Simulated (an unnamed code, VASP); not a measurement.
# Ti2CF2 (Ti2CF2 MXene bilayer, AA) in two plane-wave programs, part 2 of 2

Wanted: the spread between two codes on one cell, functional and k mesh. Of the first pair: The structure shown is the start of the unnamed-code relaxation below; VASP solves that cell, so the two are compared at the walk's first step.

VASP 6.6.1 and the unnamed code.

So far: The structure; the unnamed code: relaxation, PBE with D3(BJ).

### Step 3. VASP: single point, PBE with D3(BJ), start cell, pair 1

Level of this step: PBE with D3(BJ), zero-moment start; plane waves and PAW (F, Ti_sv, C) (VASP).

The same cell, functional, mesh and smearing now go to VASP, with its own data sets.

Lines of VASP's logs that name or quote its potential files are left out.

INCAR reads:

```
SYSTEM = Ti2CF2
PREC = Accurate
ENCUT = 520
EDIFF = 1E-06
NELM = 200
ISMEAR = -1
SIGMA = 0.05
LREAL = .FALSE.
ALGO = Normal
GGA = PE
IVDW = 12
NBANDS = 57
ISPIN = 2
MAGMOM = 0 0 0 0 0 0 0 0 -0 -0
LASPH = .TRUE.
LMAXMIX = 4
LORBIT = 11
LWAVE = .FALSE.
LCHARG = .FALSE.
ISIF = 2
LDIPOL = .TRUE.
IDIPOL = 3
DIPOL = 0.5 0.5 0.5
LVHAR = .TRUE.
GGA_COMPAT = .FALSE.
NELMDL = -8
KPAR = 2
```

POSCAR reads:

```
Ti2CF2
1.0
    3.1002400000      0.0000000000      0.0000000000
   -1.5501200000      2.6848870000      0.0000000000
    0.0000000000      0.0000000000     53.5510020000
F Ti C
4 4 2
Direct
    0.3333333333      0.6666666667      0.3949505931
    0.6666666667      0.3333333333      0.4747903877
    0.3333333333      0.6666666667      0.5252096123
    0.6666666667      0.3333333333      0.6050494069
    0.6666666667      0.3333333333      0.4120273698
    0.3333333333      0.6666666667      0.4577136204
    0.6666666667      0.3333333333      0.5422863796
    0.3333333333      0.6666666667      0.5879726302
    0.0000000000      0.0000000000      0.4348704904
    0.0000000000      0.0000000000      0.5651295096
```

KPOINTS reads:

```
Automatic mesh
0
Gamma
12 12 1
0 0 0
```

The projector-augmented-wave data sets are F, Ti_sv and C (PBE family, release 64).

Run with:

```bash
mpirun -np 2 vasp_std
```

Numbers of over 12 decimals in the logs are rounded to 6 here.

The log of the run:

```text
[banner, memory and clock lines left out]
running    2 mpi-ranks, on    1 nodes
 distrk:  each k-point on    1 cores,    2 groups
 distr:  one band on    1 cores,    1 groups

 POSCAR found type information on POSCAR F TiC
 POSCAR found :  3 types and      10 ions
 LDA part: xc-table for (Slater+PW92), standard interpolation
|                                                                             |
|           W    W    AA    RRRRR   N    N  II  N    N   GGGG   !!!           |
|           W    W   A  A   R    R  NN   N  II  NN   N  G    G  !!!           |
|           W    W  A    A  R    R  N N  N  II  N N  N  G       !!!           |
|           W WW W  AAAAAA  RRRRR   N  N N  II  N  N N  G  GGG   !            |
|           WW  WW  A    A  R   R   N   NN  II  N   NN  G    G                |
|           W    W  A    A  R    R  N    N  II  N    N   GGGG   !!!           |
|                                                                             |
|     One of the lattice vectors is very long (>50 A), but AMIN is rather     |
|     large. This can spoil convergence since charge sloshing might occur     |
|     along the long lattice vector. If problems with convergence are         |
|     observed, try to decrease AMIN to a smaller value (e.g. 0.01).          |
|     Note: This warning only applies if the self-consistency cycle is        |
|     used.                                                                   |
|                                                                             |

 POSCAR, INCAR and KPOINTS ok, starting setup
 FFT: planning ... GRIDC
 FFT: planning ... GRID_SOFT
 FFT: planning ... GRID
 WAVECAR not read
 entering main loop
       N       E                     dE             d eps       ncg     rms          rms(c)
DAV:   1     0.107465421535E+04    0.10747E+04   -0.42089E+04  5052   0.133E+03
DAV:   2     0.715042329865E+02   -0.10031E+04   -0.97073E+03  5254   0.418E+02
DAV:   3    -0.814358340949E+02   -0.15294E+03   -0.15134E+03  5766   0.166E+02
DAV:   4    -0.967362702914E+02   -0.15300E+02   -0.15254E+02  7034   0.487E+01
DAV:   5    -0.981441913055E+02   -0.14079E+01   -0.14075E+01  6504   0.110E+01
DAV:   6    -0.981945136620E+02   -0.50322E-01   -0.50320E-01  6815   0.249E+00
DAV:   7    -0.981964634492E+02   -0.19498E-02   -0.19498E-02  6544   0.390E-01
DAV:   8    -0.981965015671E+02   -0.38118E-04   -0.38118E-04  6800   0.689E-02    0.344E+01
DAV:   9    -0.774910272823E+02    0.20705E+02   -0.13350E+02  5968   0.692E+01    0.107E+01
DAV:  10    -0.769425258967E+02    0.54850E+00   -0.15689E+01  5936   0.245E+01    0.855E+00
DAV:  11    -0.789987834626E+02   -0.20563E+01   -0.23289E+01  6206   0.200E+01    0.116E+01
DAV:  12    -0.764458484296E+02    0.25529E+01   -0.69219E+00  6247   0.127E+01    0.146E+00
DAV:  13    -0.765064215818E+02   -0.60573E-01   -0.73611E-01  5918   0.318E+00    0.867E-01
DAV:  14    -0.764954331603E+02    0.10988E-01   -0.80635E-02  6046   0.162E+00    0.598E-01
[...]
DAV:  24    -0.764864467964E+02   -0.14646E-03   -0.91570E-06  4816   0.161E-02    0.345E-03
DAV:  25    -0.764865357175E+02   -0.88921E-04   -0.37045E-06  4495   0.853E-03    0.173E-03
DAV:  26    -0.764866191928E+02   -0.83475E-04   -0.46395E-06  4581   0.706E-03    0.128E-03
DAV:  27    -0.764866412309E+02   -0.22038E-04   -0.61624E-07  4005   0.397E-03    0.101E-03
DAV:  28    -0.764866530584E+02   -0.11828E-04   -0.17056E-07  3437   0.198E-03    0.101E-03
DAV:  29    -0.764866646027E+02   -0.11544E-04   -0.33279E-07  3643   0.323E-03    0.435E-04
DAV:  30    -0.764866689095E+02   -0.43068E-05   -0.15827E-07  3613   0.114E-03    0.373E-04
DAV:  31    -0.764866697742E+02   -0.86469E-06   -0.28851E-08  3221   0.708E-04
   1 F= -.78850453E+02 E0= -.78836228E+02  d E =-.284485E-01  mag=    -0.0000
```

Hardware: 2 MPI ranks of AMD EPYC 7R43 (Zen 3), shared host.

OUTCAR, selected parts (step 3):

```text
ion  position               nearest neighbor table
   1  0.333  0.667  0.395-   5 2.01   5 2.01   5 2.01
   2  0.667  0.333  0.475-   6 2.01   6 2.01   6 2.01
   3  0.333  0.667  0.525-   7 2.01   7 2.01   7 2.01
   4  0.667  0.333  0.605-   8 2.01   8 2.01   8 2.01
   5  0.667  0.333  0.412-   1 2.01   1 2.01   1 2.01   9 2.17   9 2.17   9 2.17
   6  0.333  0.667  0.458-   2 2.01   2 2.01   2 2.01   9 2.17   9 2.17   9 2.17
   7  0.667  0.333  0.542-   3 2.01   3 2.01   3 2.01  10 2.17  10 2.17  10 2.17
   8  0.333  0.667  0.588-   4 2.01   4 2.01   4 2.01  10 2.17  10 2.17  10 2.17
   9  0.000  0.000  0.435-   5 2.17   5 2.17   5 2.17   6 2.17   6 2.17   6 2.17
  10  0.000  0.000  0.565-   8 2.17   8 2.17   8 2.17   7 2.17   7 2.17   7 2.17

  LATTYP: Found a hexagonal cell.
 ALAT       =     3.1002400000
 C/A-ratio  =    17.2731794958

 Subroutine GETGRP returns: Found 12 space group operations
 (whereof 12 operations were pure point group operations)

The static configuration has the point symmetry D_3d.

 Found     19 irreducible k-points:

   k-points           NKPTS =     19   k-points in BZ     NKDIM =     19   number of bands    NBANDS=     57

   dimension x,y,z NGX =    24 NGY =   24 NGZ =  400
   dimension x,y,z NGXF=    48 NGYF=   48 NGZF=  800

   ENCUT  =  520.0 eV  38.22 Ry    6.18 a.u.   5.76  5.76 99.57*2*pi/ulx,y,z

   NELECT =      84.0000    total number of electrons

 k-points in reciprocal lattice and weights: Automatic mesh
   0.00000000  0.00000000  0.00000000       0.007
   0.08333333  0.00000000  0.00000000       0.042
   0.16666667  0.00000000  0.00000000       0.042
   0.25000000  0.00000000  0.00000000       0.042
   0.33333333  0.00000000  0.00000000       0.042
   0.41666667  0.00000000  0.00000000       0.042
   0.50000000  0.00000000  0.00000000       0.021
   0.08333333  0.08333333  0.00000000       0.042
   0.16666667  0.08333333  0.00000000       0.083
[...]
0.33333333  0.25000000  0.00000000       0.083
   0.33333333  0.33333333  0.00000000       0.014

 dipolmoment           0.000000      0.000000      0.000000 electrons x Angstroem

 average (electrostatic) potential at core
       1 -82.8686       2 -82.8785       3 -82.8785       4 -82.8686       5 -81.4406
       6 -81.4423       7 -81.4423       8 -81.4406       9 -53.9961      10 -53.9961

 E-fermi :   0.4537

 spin component 1
 k-point     1 :       0.0000    0.0000    0.0000
  band No.  band energies     occupation
    ...
     40      -1.4985      1.00000
     41       0.3065      0.94992
     42       0.3065      0.94992
     43       0.3113      0.94523
     44       0.3113      0.94523
     45       0.6771      0.01134
     46       0.7077      0.00618
     47       1.4623      0.00000
     48       1.4623      0.00000
     49       1.4635      0.00000
    ...

 k-point     2 :       0.0833    0.0000    0.0000
  band No.  band energies     occupation
    ...
     38      -1.8661      1.00000
     39      -1.6376      1.00000
     40      -1.6323      1.00000
     41       0.2805      0.96964
     42       0.2819      0.96879
     43       0.4805      0.36900
     44       0.4872      0.33839
     45       0.7731      0.00168
     46       0.7885      0.00123
     47       1.3905      0.00000
    ...

 k-point     3 :       0.1667    0.0000    0.0000
  band No.  band energies     occupation
    ...
     38      -2.5866      1.00000
     39      -1.8954      1.00000
     40      -1.8899      1.00000
     41       0.0138      0.99985
     42       0.0265      0.99981
     43       0.8367      0.00047
     44       0.8448      0.00040
     45       1.0632      0.00001
     46       1.0949      0.00000
     47       1.3829      0.00000
    ...

 k-point     4 :       0.2500    0.0000    0.0000
  band No.  band energies     occupation
    ...
     38      -2.8188      1.00000
     39      -2.1080      1.00000
     40      -2.1042      1.00000
     41      -0.3072      1.00000
     42      -0.2826      1.00000
     43       1.1945      0.00000
     44       1.2026      0.00000
     45       1.3160      0.00000
     46       1.3938      0.00000
     47       1.5169      0.00000
    ...

 k-point     5 :       0.3333    0.0000    0.0000
  band No.  band energies     occupation
    ...
     38      -2.8615      1.00000
     39      -2.2276      1.00000
     40      -2.2256      1.00000
     41      -0.5838      1.00000
     42      -0.5454      1.00000
     43       1.3757      0.00000
     44       1.4173      0.00000
     45       1.5292      0.00000
     46       1.5360      0.00000
     47       1.7886      0.00000
    ...

 k-point     6 :       0.4167    0.0000    0.0000
  band No.  band energies     occupation
    ...
     38      -2.8853      1.00000
     39      -2.2729      1.00000
     40      -2.2720      1.00000
     41      -0.7753      1.00000
     42      -0.7257      1.00000
     43       1.3696      0.00000
     44       1.3873      0.00000
     45       1.8017      0.00000
     46       1.8149      0.00000
     47       1.8202      0.00000
    ...

 Edisp (eV)   -2.36378

  Total       4.34967     4.34967     5.09592    -0.00000     0.00000     0.00000
  in kB      15.63429    15.63430    18.31659    -0.00000     0.00000     0.00000
  external pressure =       16.53 kB  Pullay stress =        0.00 kB

  energy-cutoff  :      520.00
  volume of cell :      445.75
      direct lattice vectors                 reciprocal lattice vectors
     3.100240000  0.000000000  0.000000000     0.322555673  0.186227577  0.000000000
    -1.550120000  2.684887000  0.000000000     0.000000000  0.372455154  0.000000000
     0.000000000  0.000000000 53.551002000     0.000000000  0.000000000  0.018673787

 POSITION                                       TOTAL-FORCE (eV/Angst)
 -----------------------------------------------------------------------------------
     -0.00000      1.78992     21.15000        -0.000000     -0.000000     -3.495696
      1.55012      0.89496     25.42550         0.000000     -0.000000      3.495424
     -0.00000      1.78992     28.12550         0.000000      0.000000     -3.495424
      1.55012      0.89496     32.40100         0.000000      0.000000      3.495696
      1.55012      0.89496     22.06448         0.000000     -0.000000      4.879096
     -0.00000      1.78992     24.51102         0.000000     -0.000000     -4.737523
      1.55012      0.89496     29.03998        -0.000000      0.000000      4.737523
     -0.00000      1.78992     31.48652        -0.000000      0.000000     -4.879096
      0.00000      0.00000     23.28775        -0.000000     -0.000000      0.009718
      0.00000      0.00000     30.26325        -0.000000      0.000000     -0.009718
 -----------------------------------------------------------------------------------
    total drift:                               -0.000000      0.000000      0.000000

  FREE ENERGIE OF THE ION-ELECTRON SYSTEM (eV)
  ---------------------------------------------------
  free  energy   TOTEN  =       -78.8504525182 eV

  energy  without entropy=      -78.8220040457  energy(sigma->0) =      -78.83622828

 vacuum level on the upper side and lower side of the slab         2.654         2.654

 total charge
# of ion       s       p       d       tot
------------------------------------------
    1        1.740   4.415   0.000   6.154
    2        1.740   4.416   0.000   6.155
    3        1.740   4.416   0.000   6.155
    4        1.740   4.415   0.000   6.154
    5        2.171   6.188   1.991  10.350
    6        2.171   6.188   1.990  10.349
    7        2.171   6.188   1.990  10.349
    8        2.171   6.188   1.991  10.350
    9        0.881   1.525   0.000   2.406
   10        0.881   1.525   0.000   2.406
--------------------------------------------------
tot         17.406  45.461   7.962  70.829

 magnetization (x)
# of ion       s       p       d       tot
------------------------------------------
    1       -0.000   0.000   0.000   0.000
    2        0.000   0.000   0.000   0.000
    3        0.000   0.000   0.000   0.000
    4       -0.000   0.000   0.000   0.000
    5       -0.000  -0.000   0.000  -0.000
    6       -0.000  -0.000  -0.000  -0.000
    7       -0.000  -0.000  -0.000  -0.000
    8       -0.000  -0.000   0.000  -0.000
    9        0.000   0.000   0.000   0.000
   10        0.000   0.000   0.000   0.000
--------------------------------------------------
tot         -0.000   0.000  -0.000  -0.000

[... 1 further part left out ...]
```

This run allows spin, but its moments start at zero, where symmetry between the spins tends to hold them, although Ti can carry a moment.

### Step 4. Side by side

Known differences besides the potentials themselves: the unnamed code cuts the interaction across the vacuum, VASP repeats the sheet with a dipole correction (LDIPOL); the cutoff is 420 eV in the unnamed code and 520 eV in VASP. Total energies have different zeros and are not compared.

Forces (eV/Å; atoms numbered as in POSCAR):

```csv
atom,"unnamed code x, y, z","VASP x, y, z"
F1,"0.000, 0.000, -3.445","0.000, 0.000, -3.496"
F2,"0.000, 0.000, 3.447","0.000, 0.000, 3.495"
F3,"0.000, 0.000, -3.447","0.000, 0.000, -3.495"
F4,"0.000, 0.000, 3.445","0.000, 0.000, 3.496"
Ti5,"0.000, 0.000, 4.852","0.000, 0.000, 4.879"
Ti6,"0.000, 0.000, -4.709","0.000, 0.000, -4.738"
Ti7,"0.000, 0.000, 4.709","0.000, 0.000, 4.738"
Ti8,"0.000, 0.000, -4.852","0.000, 0.000, -4.879"
C9,"0.000, 0.000, 0.010","0.000, 0.000, 0.010"
C10,"0.000, 0.000, -0.010","0.000, 0.000, -0.010"
```

The forces differ by 21 meV/Å r.m.s., which is 1.0 % of the r.m.s. force of 2.171 eV/Å (both taken over all components). At the cell compared the moments add up to 1.00 μB in the unnamed code and 0.00 μB in VASP, so unlike magnetic states are compared. Where the cell holds vacuum, a pressure given here is an average over it and none of the material.

### Step 5. The unnamed code: relaxation, PBE with D3(BJ)

This run makes the geometry at which the two programs are then compared.

The structure compared here is the end of the unnamed-code relaxation.

This is the run of step 2 again, met here at its other cell.

### Step 6. VASP: single point, PBE with D3(BJ), relaxed cell, pair 2

The same cell, functional, mesh and smearing now go to VASP, with its own data sets.

INCAR is that of step 3.

POSCAR reads:

```
Ti2CF2
1.0
    3.0313353672      0.0000000000      0.0000000000
   -1.5156676836      2.6252134354      0.0000000000
    0.0000000000      0.0000000000     53.5510018135
F Ti C
4 4 2
Direct
    0.3333333333      0.6666666667      0.3894936900
    0.6666666667      0.3333333333      0.4786576716
    0.3333333333      0.6666666667      0.5213423284
    0.6666666667      0.3333333333      0.6105063100
    0.6666666667      0.3333333333      0.4129337636
    0.3333333333      0.6666666667      0.4554383171
    0.6666666667      0.3333333333      0.5445616829
    0.3333333333      0.6666666667      0.5870662364
    0.0000000000      0.0000000000      0.4341840148
    0.0000000000      0.0000000000      0.5658159852
```

KPOINTS is that of step 3.

Run with:

```bash
mpirun -np 2 vasp_std
```

The log of the run:

```text
[banner, memory and clock lines left out]
running    2 mpi-ranks, on    1 nodes
[...]
LDA part: xc-table for (Slater+PW92), standard interpolation
 [... a notice as in an earlier step ...]

 POSCAR, INCAR and KPOINTS ok, starting setup
[...]
entering main loop
       N       E                     dE             d eps       ncg     rms          rms(c)
DAV:   1     0.107571053011E+04    0.10757E+04   -0.42387E+04  5068   0.134E+03
DAV:   2     0.693270126323E+02   -0.10064E+04   -0.97070E+03  5206   0.422E+02
DAV:   3    -0.834196376252E+02   -0.15275E+03   -0.15105E+03  5748   0.165E+02
DAV:   4    -0.988364493950E+02   -0.15417E+02   -0.15370E+02  7092   0.482E+01
[...]
DAV:  30    -0.790069452327E+02   -0.20744E-05   -0.33143E-08  2824   0.705E-04    0.143E-04
DAV:  31    -0.790069465124E+02   -0.12797E-05   -0.20086E-08  2831   0.565E-04    0.711E-05
DAV:  32    -0.790069467666E+02   -0.25418E-06   -0.48575E-09  2680   0.282E-04
   1 F= -.81461172E+02 E0= -.81443642E+02  d E =-.350596E-01  mag=    -0.0000
```

From OUTCAR (step 6):

```text
 Edisp (eV)   -2.45423

  Total       0.17646     0.17646     0.07346     0.00000     0.00000    -0.00000
  in kB       0.66342     0.66342     0.27618     0.00000     0.00000    -0.00000
  external pressure =        0.53 kB  Pullay stress =        0.00 kB

 POSITION                                       TOTAL-FORCE (eV/Angst)
 -----------------------------------------------------------------------------------
     -0.00000      1.75014     20.85778         0.000000     -0.000000     -0.025572
      1.51567      0.87507     25.63260        -0.000000      0.000000      0.024468
     -0.00000      1.75014     27.91840        -0.000000      0.000000     -0.024468
      1.51567      0.87507     32.69322        -0.000000      0.000000      0.025572
      1.51567      0.87507     22.11302        -0.000000      0.000000     -0.008117
     -0.00000      1.75014     24.38918         0.000000      0.000000      0.006970
      1.51567      0.87507     29.16182        -0.000000      0.000000     -0.006970
     -0.00000      1.75014     31.43799         0.000000      0.000000      0.008117
      0.00000      0.00000     23.25099        -0.000000     -0.000000      0.000291
      0.00000      0.00000     30.30001         0.000000      0.000000     -0.000291
 -----------------------------------------------------------------------------------
    total drift:                                0.000000     -0.000000      0.000000

  FREE ENERGIE OF THE ION-ELECTRON SYSTEM (eV)
  ---------------------------------------------------
  free  energy   TOTEN  =       -81.4611721479 eV

  energy  without entropy=      -81.4261125056  energy(sigma->0) =      -81.44364233

 magnetization (x)
# of ion       s       p       d       tot
------------------------------------------
    1        0.000   0.000   0.000   0.000
    2        0.000   0.000   0.000   0.000
    3        0.000   0.000   0.000   0.000
    4        0.000   0.000   0.000   0.000
    5        0.000  -0.000  -0.000  -0.000
    6        0.000  -0.000  -0.000  -0.000
    7        0.000  -0.000  -0.000  -0.000
    8        0.000  -0.000  -0.000  -0.000
    9        0.000   0.000   0.000   0.000
   10        0.000   0.000   0.000   0.000
--------------------------------------------------
tot          0.000   0.000  -0.000  -0.000

[... 1 part as in an earlier step ...]

[... 2 further parts left out ...]
[key lines of the parts left out:]
E-fermi :  -1.6337
```

### Step 7. Side by side

The largest component of a force difference here is 27 meV/Å. Where the cell holds vacuum, a pressure given here is an average over it and none of the material.

### Step 8. Results

| Property | Result |
| --- | --- |
| r.m.s. force difference (single point, PBE with D3(BJ), start cell, pair 1) | 0.96 % of the r.m.s. force |
| r.m.s. force difference (single point, PBE with D3(BJ), relaxed cell, pair 2) | 10.0 meV/Å |

The r.m.s. force difference is 10.0 meV/Å (single point, PBE with D3(BJ), relaxed cell, pair 2), within the 12 meV/Å picked in this series as the mark of a large difference. The single point, PBE with D3(BJ), start cell, pair 1 pair compares unlike magnetic states, so its differences don't measure the programs. The single point, PBE with D3(BJ), relaxed cell, pair 2 pair compares unlike magnetic states, so its differences don't measure the programs. Such differences can come from data sets, numerical settings and the points named under the comparisons, not from the functional's error against experiment.

[Lines on the potential files, build, host, timing and source positions are cut from VASP's logs without a mark.]

[Logs are printed without paths, hosts, clocks, repeated set-up lines and the standing remarks that a program may print on its own settings, such as how far it seeks lower states.]

[Hosts, paths, dates, database ids (printed as entryN), source tags and the programs' standing remarks are cut or masked in the printed files.]

[VASP runs that did not converge can be left out without a line of their own.]
